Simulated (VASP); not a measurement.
These are PBE GGA, VASP's PBE PAW potentials (set 64) (plane waves; VASP) values and carry that method's errors.

The input files of a VASP run:

POSCAR:
```
InSb
1.0
  0.0000000000   3.3166614389   3.3166614389
  3.3166614389   0.0000000000   3.3166614389
  3.3166614389   3.3166614389   0.0000000000
In Sb
1 1
Direct
  0.0000000000   1.0000000000   0.0000000000
  0.2500000000   0.2500000000   0.2500000000
```

KPOINTS:
```
k-points along high-symmetry lines
15
Line-mode
Reciprocal
  0.000000   0.000000   0.000000 ! GAMMA
 -0.500000  -0.500000   0.000000 ! X

 -0.500000  -0.500000   0.000000 ! X
 -0.375000  -0.375000   0.250000 ! U

 -0.375000  -0.000000   0.375000 ! K
  0.000000   0.000000   0.000000 ! GAMMA

  0.000000   0.000000   0.000000 ! GAMMA
  0.000000   0.000000   0.500000 ! L

  0.000000   0.000000   0.500000 ! L
 -0.500000  -0.250000   0.250000 ! W

 -0.500000  -0.250000   0.250000 ! W
 -0.500000  -0.500000   0.000000 ! X
```

### INCAR
```
# general
SYSTEM  = InSb
PREC    = Accurate
ENCUT   = 520
LREAL   = F
LASPH   = T
ICHARG  = 11

# electronic loop
EDIFF   = 1E-6
NELM    = 100
ALGO    = Normal
LMAXMIX = 4

# smearing
ISMEAR  = 0
SIGMA   = 0.05

# functional
GGA     = PE

# output
LWAVE   = F
LCHARG  = F
```

POTCAR, in this order: In_d Sb (PBE.64 set). Program: vasp_std. Read from the step before: CHGCAR.

Output of the run:

**OSZICAR**
```
       N       E                     dE             d eps       ncg     rms          rms(c)
DAV:   1     0.111388653575E+03    0.11139E+03   -0.81308E+03  2340   0.135E+03
DAV:   2     0.202594384095E+01   -0.10936E+03   -0.10696E+03  2435   0.305E+02
DAV:   3    -0.556648585949E+01   -0.75924E+01   -0.74792E+01  3035   0.865E+01
DAV:   4    -0.578061063723E+01   -0.21412E+00   -0.21368E+00  2865   0.174E+01
DAV:   5    -0.579009808831E+01   -0.94875E-02   -0.94869E-02  3387   0.297E+00
DAV:   6    -0.579031859747E+01   -0.22051E-03   -0.22051E-03  3037   0.417E-01
DAV:   7    -0.579032587469E+01   -0.72772E-05   -0.72771E-05  3420   0.718E-02
DAV:   8    -0.579032597191E+01   -0.97220E-07   -0.97577E-07  2060   0.963E-03
   1 F= -.57903260E+01 E0= -.57887768E+01  d E =-.309832E-02
```

### OUTCAR
```
 val. band max:        4.3947871506   @ k =   0.0000   0.0000   0.0000

 cond. band min:       4.5794379153   @ k =   0.0000   0.0000   0.0357



 k-point     1 :       0.0000    0.0000    0.0000
  band No.  band energies     occupation
      1     -10.0827      2.00000
      2     -10.0827      2.00000
      3     -10.0827      2.00000
      4     -10.0161      2.00000
      5     -10.0161      2.00000
      6      -5.8958      2.00000
      7       3.8065      2.00000
      8       4.3948      1.46006
      9       4.3948      1.46006
     10       4.3948      1.46005
     11       7.3551      0.00000
     12       7.3551      0.00000
     13       7.3551      0.00000

 k-point     2 :      -0.0357   -0.0357    0.0000
  band No.  band energies     occupation
      1     -10.0836      2.00000
      2     -10.0823      2.00000
      3     -10.0823      2.00000
      4     -10.0162      2.00000
      5     -10.0159      2.00000
      6      -5.8818      2.00000
      7       3.5262      2.00000
      8       4.3444      1.95855
      9       4.3444      1.95855
     10       4.6703      0.00000
     11       7.3001      0.00000
     12       7.4239      0.00000
     13       7.4239      0.00000

 k-point     3 :      -0.0714   -0.0714    0.0000
  band No.  band energies     occupation
      1     -10.0860      2.00000
      2     -10.0811      2.00000
      3     -10.0811      2.00000
      4     -10.0166      2.00000
      5     -10.0157      2.00000
      6      -5.8399      2.00000
      7       3.0720      2.00000
      8       4.2067      2.00000
      9       4.2067      2.00000
     10       5.1058      0.00000
     11       7.1576      0.00000
     12       7.6166      0.00000
     13       7.6166      0.00000

 k-point     4 :      -0.1071   -0.1071    0.0000
  band No.  band energies     occupation
      1     -10.0899      2.00000
      2     -10.0792      2.00000
      3     -10.0792      2.00000
      4     -10.0172      2.00000
...
```

The density is held fixed in this step, so its total energy and stress have no physical meaning. Unless said otherwise, spin-orbit coupling is left out, though it shifts the bands of the heavy elements here. The two band edges printed in OUTCAR don't enclose a gap: the threefold level at Γ (4.3948 eV) is only partly filled, so PBE makes InSb gapless here, whereas the real material is a semiconductor with a small gap.

The compound is InSb in the zinc blende structure. It was relaxed first, which changed the volume by +7 %.
